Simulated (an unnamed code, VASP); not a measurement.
# NaTaBr3 in two plane-wave programs

Aim: how closely do two programs agree when they are given the same cell, functional and k mesh? The cell is generated by rule, not measured, and may not be a known phase. The cell is taken from a series of runs on this material, whose earlier steps may have relaxed, scaled, displaced or heated it; both programs get it as it stands.

Program: the unnamed code. Level of theory: plane waves, with VASP 6.6.1 beside it; PBE. Results are calculated unless marked as measured.

The structure was built from a prototype and need not be the compound's stable phase.

**1. The structure**

Symmetry: Pm-3m, No. 221, cubic system. The conventional cell has a = 5.663 Å, b = 5.663 Å, c = 5.663 Å, α = 90.00°, β = 90.00°, γ = 90.00°. Nearest to Na lie 12 Br at 4.00 Å. Ta has 6 Br at 2.83 Å nearest. Br has 2 Ta at 2.83 Å nearest. Farther neighbours and most contacts between anions are not listed.

Coordinates:

```cif
data_structure
_symmetry_space_group_name_H-M 'P 1'
_symmetry_Int_Tables_number 1
_cell_length_a 5.6628
_cell_length_b 5.6628
_cell_length_c 5.6628
_cell_angle_alpha 90.000
_cell_angle_beta 90.000
_cell_angle_gamma 90.000
_cell_volume 181.59
loop_
_atom_site_label
_atom_site_type_symbol
_atom_site_fract_x
_atom_site_fract_y
_atom_site_fract_z
_atom_site_occupancy
Na1 Na 0.00000 0.00000 0.00000 1
Ta2 Ta 0.50000 0.50000 0.50000 1
Br3 Br 0.50000 0.50000 0.00000 1
Br4 Br 0.50000 0.00000 0.50000 1
Br5 Br 0.00000 0.50000 0.50000 1
```

**2. VASP: relaxation of cell and atoms, PBE**

The relaxed volume is the usual yardstick between codes: in a stiff, nearly cubic crystal its relative difference is about their pressure difference at one cell divided by the bulk modulus.

Lines of VASP's logs that name or quote its potential files are left out.

INCAR

```
SYSTEM = NaTaBr3
PREC = Accurate
ENCUT = 600
EDIFF = 1E-7
ISMEAR = -1
SIGMA = 0.02
LREAL = .False.
LASPH = .True.
NELM = 80
ALGO = Normal
ISIF = 3
LWAVE = .False.
LCHARG = .False.
GGA = PE
IBRION = 2
NSW = 100
EDIFFG = -0.01
```

POSCAR

```
NaTaBr3
1.0
    5.6628000000      0.0000000000      0.0000000000
    0.0000000000      5.6628000000      0.0000000000
    0.0000000000      0.0000000000      5.6628000000
Na Ta Br
1 1 3
Direct
    0.0000000000      0.0000000000      0.0000000000
    0.5000000000      0.5000000000      0.5000000000
    0.5000000000      0.5000000000      0.0000000000
    0.5000000000      0.0000000000      0.5000000000
    0.0000000000      0.5000000000      0.5000000000
```

KPOINTS

```
Automatic mesh
0
Gamma
  4 4 4
  0 0 0
```

PAW data sets: Na_pv, Ta_pv and Br (PBE family, release 64).

On the command line:

```
$ mpirun -np 1 vasp_std > vasp.out
```

Numbers of over 12 decimals in the logs are rounded to 6 here.

What it wrote:

```text
[banner, memory and clock lines left out]
POSCAR found type information on POSCAR NaTaBr
 POSCAR found :  3 types and       5 ions
 LDA part: xc-table for (Slater+PW92), standard interpolation
 POSCAR, INCAR and KPOINTS ok, starting setup
 FFT: planning ... GRIDC
 FFT: planning ... GRID_SOFT
 FFT: planning ... GRID
 WAVECAR not read
 entering main loop
N       E                     dE             d eps       ncg     rms          rms(c)
DAV:   1     0.347518258372E+03    0.34752E+03   -0.19152E+04   484   0.164E+03
DAV:   2     0.179805396180E+02   -0.32954E+03   -0.32531E+03   524   0.352E+02
DAV:   3    -0.187512067030E+02   -0.36732E+02   -0.36277E+02   572   0.113E+02
DAV:   4    -0.201302384965E+02   -0.13790E+01   -0.13491E+01   566   0.225E+01
DAV:   5    -0.202254347549E+02   -0.95196E-01   -0.94843E-01   620   0.371E+00    0.109E+01
DAV:   6    -0.192772693204E+02    0.94817E+00   -0.53137E+00   562   0.877E+00    0.375E+00
DAV:   7    -0.192184101867E+02    0.58859E-01   -0.16305E-01   558   0.205E+00    0.178E+00
DAV:   8    -0.191821772419E+02    0.36233E-01   -0.66903E-02   578   0.122E+00    0.348E-01
DAV:   9    -0.191807020950E+02    0.14751E-02   -0.90842E-03   531   0.623E-01    0.265E-01
DAV:  10    -0.191811637144E+02   -0.46162E-03   -0.18325E-03   530   0.295E-01    0.327E-02
DAV:  11    -0.191811940683E+02   -0.30354E-04   -0.15538E-04   620   0.751E-02    0.237E-02
DAV:  12    -0.191812023515E+02   -0.82833E-05   -0.14881E-05   546   0.169E-02    0.819E-03
DAV:  13    -0.191812047159E+02   -0.23644E-05   -0.42821E-06   530   0.132E-02    0.166E-03
DAV:  14    -0.191812047644E+02   -0.48478E-07   -0.16627E-07   405   0.248E-03
   1 F= -.19181205E+02 E0= -.19173990E+02  d E =-.191812E+02
[...]
2 F= -.19844882E+02 E0= -.19840912E+02  d E =-.663677E+00
[...]
3 F= -.19955019E+02 E0= -.19951630E+02  d E =-.773814E+00
[...]
4 F= -.19956462E+02 E0= -.19953015E+02  d E =-.775257E+00
[...]
5 F= -.19956243E+02 E0= -.19952825E+02  d E =-.775038E+00
       N       E                     dE             d eps       ncg     rms          rms(c)
DAV:   1    -0.199609722573E+02   -0.47296E-02   -0.11975E-01   474   0.310E+00    0.427E-01
DAV:   2    -0.199573456862E+02    0.36266E-02   -0.68147E-03   474   0.603E-01    0.172E-01
DAV:   3    -0.199565054237E+02    0.84026E-03   -0.33310E-03   516   0.360E-01    0.573E-02
DAV:   4    -0.199564896515E+02    0.15772E-04   -0.72253E-05   510   0.627E-02    0.291E-02
DAV:   5    -0.199564810591E+02    0.85924E-05   -0.98101E-06   544   0.241E-02    0.727E-03
DAV:   6    -0.199564803651E+02    0.69403E-06   -0.99982E-07   560   0.682E-03    0.170E-03
DAV:   7    -0.199564805919E+02   -0.22681E-06   -0.93250E-08   293   0.225E-03    0.364E-04
DAV:   8    -0.199564806196E+02   -0.27709E-07   -0.83439E-09   251   0.976E-04
   6 F= -.19956481E+02 E0= -.19953037E+02  d E =-.237982E-03
[... lines that VASP prints between these steps are left out, but for these:]
 ZBRENT: interpolating
 ZBRENT: interpolating
 ZBRENT: accuracy reached
 reached required accuracy - stopping structural energy minimisation
```

Parts of OUTCAR (step 2):

```text
 ion  position               nearest neighbor table
   1  0.000  0.000  0.000-
   2  0.500  0.500  0.500-   3 2.83   4 2.83   5 2.83   3 2.83   4 2.83   5 2.83
   3  0.500  0.500  0.000-   2 2.83   2 2.83
   4  0.500  0.000  0.500-   2 2.83   2 2.83
   5  0.000  0.500  0.500-   2 2.83   2 2.83

----------------------------------------------------------------------------------------

  volume of cell :     181.5907

  direct lattice vectors                    reciprocal lattice vectors
     5.662800000  0.000000000  0.000000000     0.176591086  0.000000000  0.000000000
     0.000000000  5.662800000  0.000000000     0.000000000  0.176591086  0.000000000
     0.000000000  0.000000000  5.662800000     0.000000000  0.000000000  0.176591086

 Following reciprocal coordinates:
            Coordinates               Weight
  0.000000  0.000000  0.000000      1.000000
  0.250000  0.000000  0.000000      6.000000
  0.500000  0.000000  0.000000      3.000000
  0.250000  0.250000  0.000000     12.000000
  0.500000  0.250000  0.000000     12.000000
  0.500000  0.500000  0.000000      3.000000
  0.250000  0.250000  0.250000      8.000000
  0.500000  0.250000  0.250000     12.000000
  0.500000  0.500000  0.250000      6.000000
  0.500000  0.500000  0.500000      1.000000
   k-points           NKPTS =     10   k-points in BZ     NKDIM =     10   number of bands    NBANDS=     23
   number of dos      NEDOS =    301   number of ions     NIONS =      5
   total plane-waves  NPLWV = 110592
   dimension x,y,z NGX =    48 NGY =   48 NGZ =   48
   dimension x,y,z NGXF=    96 NGYF=   96 NGZF=   96
   ions per type =               1   1   3
   NGX,Y,Z   is equivalent  to a cutoff of  14.09, 14.09, 14.09 a.u.
   NGXF,Y,Z  is equivalent  to a cutoff of  28.18, 28.18, 28.18 a.u.
 SYSTEM =  NaTaBr3
[...]
5     -22.9315      2.00000
      6     -22.9315      2.00000
      7     -13.8333      2.00000
      8     -13.2385      2.00000
      9     -13.2336      2.00000
     10      -3.1294      2.00000
     11      -2.5723      2.00000
     12      -2.5723      2.00000
     13      -1.2823      2.00000
     14      -1.1339      2.00000
     15      -1.1339      2.00000
     16      -0.8632      2.00000
     17      -0.5106      2.00000
     18      -0.5106      2.00000
     19       2.5587      2.00000
     20       3.3416      2.00000
     21       3.3416      2.00000
     22       4.1680      0.00000
     23       4.3683      0.00000

 k-point     3 :       0.5000    0.0000    0.0000
  band No.  band energies     occupation
      1     -31.8755      2.00000
      2     -31.8713      2.00000
      3     -31.8713      2.00000
      4     -22.9319      2.00000
      5     -22.9315      2.00000
      6     -22.9315      2.00000
      7     -13.7169      2.00000
      8     -13.2440      2.00000
      9     -13.2303      2.00000
     10      -3.6024      2.00000
     11      -2.3651      2.00000
     12      -2.3651      2.00000
     13      -1.7585      2.00000
     14      -1.5964      2.00000
     15      -1.5964      2.00000
     16      -0.9722      2.00000
     17      -0.5211      2.00000
     18      -0.5211      2.00000
     19       2.5856      2.00000
     20       4.1720      0.00000
     21       4.1720      0.00000
     22       4.1761      0.00000
     23       4.2887      0.00000

 k-point     4 :       0.2500    0.2500    0.0000
  band No.  band energies     occupation
      1     -31.8735      2.00000
      2     -31.8734      2.00000
      3     -31.8714      2.00000
      4     -22.9317      2.00000
      5     -22.9316      2.00000
      6     -22.9315      2.00000
      7     -13.7223      2.00000
      8     -13.2352      2.00000
      9     -13.2330      2.00000
     10      -3.4172      2.00000
     11      -2.7128      2.00000
     12      -2.4479      2.00000
     13      -2.0884      2.00000
     14      -1.2153      2.00000
     15      -1.0929      2.00000
     16      -1.0287      2.00000
     17      -0.9046      2.00000
     18      -0.4288      2.00000
     19       3.3199      2.00000
     20       3.3974      2.00000
     21       3.6860      1.99064
     22       4.2178      0.00000
     23       4.8776      0.00000

 k-point     5 :       0.5000    0.2500    0.0000
  band No.  band energies     occupation
      1     -31.8755      2.00000
      2     -31.8734      2.00000
      3     -31.8713      2.00000
      4     -22.9318      2.00000
      5     -22.9316      2.00000
      6     -22.9315      2.00000
      7     -13.6023      2.00000
      8     -13.2382      2.00000
      9     -13.2297      2.00000
     10      -3.8581      2.00000
     11      -2.7124      2.00000
     12      -2.5156      2.00000
     13      -2.2322      2.00000
     14      -1.5793      2.00000
     15      -1.3701      2.00000
     16      -1.0412      2.00000
     17      -1.0132      2.00000
     18      -0.3033      2.00000
     19       3.3757      2.00000
     20       4.1826      0.00000
     21       4.2260      0.00000
     22       4.3465      0.00000
     23       5.7000      0.00000

------------------------ aborting loop because EDIFF is reached ----------------------------------------

  FORCE on cell =-STRESS in cart. coord.  units (eV):
  Direction    XX          YY          ZZ          XY          YZ          ZX
  --------------------------------------------------------------------------------------
  augment    45.48859    45.48859    45.48859    -0.00000     0.00000    -0.00000
  -------------------------------------------------------------------------------------
  Total       -0.0329705     -0.0329705     -0.0329705     -0.0000000     -0.0000000      0.0000000
  in kB       -0.3689489     -0.3689489     -0.3689489     -0.0000000     -0.0000000      0.0000000
  external PRESSURE =      -0.3689489 kB  Pullay stress =       0.0000000 kB

 VOLUME and BASIS-vectors are now :
 -----------------------------------------------------------------------------
  energy-cutoff  :      600.00
  volume of cell :      143.18
      direct lattice vectors                 reciprocal lattice vectors
     5.231464137  0.000000000 -0.000000000     0.191151076  0.000000000  0.000000000
    -0.000000000  5.231464137  0.000000000    -0.000000000  0.191151076 -0.000000000
    -0.000000000  0.000000000  5.231464137     0.000000000 -0.000000000  0.191151076

 POSITION                                       TOTAL-FORCE (eV/Angst)
 -----------------------------------------------------------------------------------
      5.23146      5.23146      0.00000        -0.000000      0.000000      0.000000
      2.61573      2.61573      2.61573         0.000000     -0.000000      0.000000
      2.61573      2.61573      0.00000        -0.000000     -0.000000      0.000000
      2.61573      5.23146      2.61573         0.000000     -0.000000      0.000000
     -0.00000      2.61573      2.61573         0.000000     -0.000000      0.000000
 -----------------------------------------------------------------------------------
    total drift:                                0.000000     -0.000000     -0.000000

  FREE ENERGIE OF THE ION-ELECTRON SYSTEM (eV)
  ---------------------------------------------------
  free  energy   TOTEN  =       -19.9564806196 eV

  energy  without entropy=      -19.9495929298  energy(sigma->0) =      -19.95303677

 reached required accuracy - stopping structural energy minimisation

[... 5 further parts left out ...]
```

CONTCAR:

```
NaTaBr3
   1.00000000000000
     5.2314641369566042    0.0000000000000000   -0.0000000000000000
    -0.0000000000000000    5.2314641369566042    0.0000000000000000
    -0.0000000000000000    0.0000000000000000    5.2314641369566042
  Na              Ta              Br
     1     1     3
Direct
     1.0000000000000000    1.0000000000000000    0.0000000000000000
     0.5000000000000000    0.5000000000000000    0.5000000000000000
     0.5000000000000000    0.5000000000000000    0.0000000000000000
     0.5000000000000000    1.0000000000000000    0.5000000000000000
     0.0000000000000000    0.5000000000000000    0.5000000000000000
```

(Part 1 of 2 ends here.)

[Lines on the potential files, build, host, timing and source positions are cut from VASP's logs without a mark.]

[Logs are printed without paths, hosts, clocks, repeated set-up lines and the standing remarks that a program may print on its own settings, such as how far it seeks lower states.]

[Hosts, paths, dates, database ids (printed as entryN), source tags and the programs' standing remarks are cut or masked in the printed files.]

[VASP runs that did not converge can be left out without a line of their own.]
